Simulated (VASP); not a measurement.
All values below come from PBEsol GGA, VASP's PBE PAW potentials (set 64) (plane waves; VASP).

Input for VASP

**POSCAR**
```
CsAu
1
    4.2828500000     0.0000000000     0.0000000000
    0.0000000000     4.2828500000     0.0000000000
    0.0000000000     0.0000000000     4.2828500000
Cs Au
1 1
Direct
  0.0000000000   0.0000000000   0.0000000000
  0.5000000000   0.5000000000   0.5000000000
```

### KPOINTS
```
kpoints
0
G
  6 6 6
```

**INCAR**
```
SYSTEM = CsAu
PREC = Accurate; ENCUT = 400; LREAL = .False.
LASPH = .True.
EDIFF = 1E-6; NELM = 100; ALGO = Normal
LMAXMIX = 6
ISMEAR = 0; SIGMA = 0.05
GGA = PS
IBRION = 2; NSW = 60; ISIF = 3
EDIFFG = -0.01
LWAVE = .False.; LCHARG = .False.
```

POTCAR, in this order: Cs_sv Au (PBE.64 set). Program: vasp_std.

The run wrote:

### OSZICAR
```
       N       E                     dE             d eps       ncg     rms          rms(c)
DAV:   1     0.965700055400E+02    0.96570E+02   -0.78690E+03   560   0.102E+03
DAV:   2    -0.790068713493E+00   -0.97360E+02   -0.92575E+02   794   0.195E+02
DAV:   3    -0.527101084094E+01   -0.44809E+01   -0.44708E+01   638   0.437E+01
DAV:   4    -0.530563746479E+01   -0.34627E-01   -0.34621E-01   656   0.430E+00
DAV:   5    -0.530595706305E+01   -0.31960E-03   -0.31960E-03   662   0.430E-01    0.243E+00
DAV:   6    -0.521486140551E+01    0.91096E-01   -0.24062E-01   572   0.376E+00    0.841E-01
DAV:   7    -0.519316039711E+01    0.21701E-01   -0.25492E-02   632   0.109E+00    0.429E-01
DAV:   8    -0.518938291014E+01    0.37775E-02   -0.15274E-02   638   0.871E-01    0.171E-01
DAV:   9    -0.518964395735E+01   -0.26105E-03   -0.97509E-04   602   0.222E-01    0.189E-02
DAV:  10    -0.518965167097E+01   -0.77136E-05   -0.21142E-05   674   0.321E-02    0.102E-02
DAV:  11    -0.518965638075E+01   -0.47098E-05   -0.81012E-06   578   0.201E-02    0.159E-03
DAV:  12    -0.518965657270E+01   -0.19195E-06   -0.54421E-07   400   0.482E-03
   1 F= -.51896566E+01 E0= -.51896566E+01  d E =-.518966E+01
       N       E                     dE             d eps       ncg     rms          rms(c)
DAV:   1    -0.548136579811E+01   -0.29171E+00   -0.49130E+00   560   0.180E+01    0.309E+00
DAV:   2    -0.522068408017E+01    0.26068E+00   -0.11962E+00   560   0.791E+00    0.871E-01
DAV:   3    -0.520722077024E+01    0.13463E-01   -0.32625E-02   572   0.117E+00    0.481E-01
DAV:   4    -0.520302511430E+01    0.41957E-02   -0.18051E-02   596   0.662E-01    0.102E-01
DAV:   5    -0.520304947635E+01   -0.24362E-04   -0.95697E-04   578   0.230E-01    0.863E-02
DAV:   6    -0.520308157065E+01   -0.32094E-04   -0.10254E-04   596   0.670E-02    0.127E-02
DAV:   7    -0.520307476378E+01    0.68069E-05   -0.18523E-05   614   0.319E-02    0.616E-03
DAV:   8    -0.520307490263E+01   -0.13885E-06   -0.10667E-06   406   0.762E-03
   2 F= -.52030749E+01 E0= -.52030749E+01  d E =-.134183E-01
       N       E                     dE             d eps       ncg     rms          rms(c)
DAV:   1    -0.555127046435E+01   -0.34820E+00   -0.60186E+00   560   0.201E+01    0.341E+00
DAV:   2    -0.523129680630E+01    0.31997E+00   -0.14622E+00   560   0.884E+00    0.959E-01
DAV:   3    -0.521446939947E+01    0.16827E-01   -0.40332E-02   560   0.134E+00    0.524E-01
DAV:   4    -0.520928971557E+01    0.51797E-02   -0.22723E-02   590   0.752E-01    0.112E-01
DAV:   5    -0.520931221441E+01   -0.22499E-04   -0.12379E-03   578   0.264E-01    0.965E-02
DAV:   6    -0.520935290016E+01   -0.40686E-04   -0.12820E-04   584   0.751E-02    0.156E-02
DAV:   7    -0.520934359629E+01    0.93039E-05   -0.27795E-05   614   0.392E-02    0.706E-03
DAV:   8    -0.520934371296E+01   -0.11667E-06   -0.15074E-06   406   0.872E-03
   3 F= -.52093437E+01 E0= -.52093437E+01  d E =-.196871E-01
       N       E                     dE             d eps       ncg     rms          rms(c)
DAV:   1    -0.521607242822E+01   -0.67288E-02   -0.11871E-01   560   0.283E+00    0.500E-01
DAV:   2    -0.520986567077E+01    0.62068E-02   -0.25580E-02   560   0.116E+00    0.144E-01
DAV:   3    -0.520952710953E+01    0.33856E-03   -0.75076E-04   566   0.175E-01    0.898E-02
DAV:   4    -0.520943375239E+01    0.93357E-04   -0.43388E-04   578   0.105E-01    0.166E-02
DAV:   5    -0.520943643393E+01   -0.26815E-05   -0.45306E-05   584   0.510E-02    0.166E-02
DAV:   6    -0.520943620430E+01    0.22962E-06   -0.67190E-06   584   0.187E-02
   4 F= -.52094362E+01 E0= -.52094362E+01  d E =-.197796E-01
```

OUTCAR:
```
------------------------ aborting loop because EDIFF is reached ----------------------------------------
  FORCE on cell =-STRESS in cart. coord.  units (eV):
  Direction    XX          YY          ZZ          XY          YZ          ZX
  --------------------------------------------------------------------------------------
  Total        0.0057165      0.0057165      0.0057165      0.0000000      0.0000000     -0.0000000
  in kB        0.1262160      0.1262160      0.1262160      0.0000000      0.0000000     -0.0000000
  external PRESSURE =       0.1262160 kB  Pullay stress =       0.0000000 kB
  volume of cell :       72.56
      direct lattice vectors                 reciprocal lattice vectors
     4.171008423 -0.000000000 -0.000000000     0.239750175  0.000000000  0.000000000
    -0.000000000  4.171008423 -0.000000000     0.000000000  0.239750175  0.000000000
    -0.000000000 -0.000000000  4.171008423     0.000000000  0.000000000  0.239750175
 POSITION                                       TOTAL-FORCE (eV/Angst)
 -----------------------------------------------------------------------------------
      0.00000      0.00000      0.00000         0.000000      0.000000      0.000000
      2.08550      2.08550      2.08550        -0.000000     -0.000000      0.000000
 -----------------------------------------------------------------------------------
    total drift:                                0.000000      0.000000      0.000000
  FREE ENERGIE OF THE ION-ELECTRON SYSTEM (eV)
  ---------------------------------------------------
  free  energy   TOTEN  =        -5.2094362043 eV

  energy  without entropy=       -5.2094362043  energy(sigma->0) =       -5.20943620

 reached required accuracy - stopping structural energy minimisation
```
(Selected blocks of OUTCAR.)

### CONTCAR
```
CsAu
   1.00000000000000
     4.1710084230854498   -0.0000000000000000   -0.0000000000000000
    -0.0000000000000000    4.1710084230854498   -0.0000000000000000
    -0.0000000000000000   -0.0000000000000000    4.1710084230854498
  Cs              Au
     1     1
Direct
     0.0000000000000000    0.0000000000000000    0.0000000000000000
     0.5000000000000000    0.5000000000000000    0.5000000000000000
```

Energy and stress use the plane-wave basis of the starting cell.

The structure comes from a computed database's CsAu entry (Pm-3m); how it stands against other phases isn't given here. This run relaxes it. Symmetry was kept, so distortions that lower it aren't found.
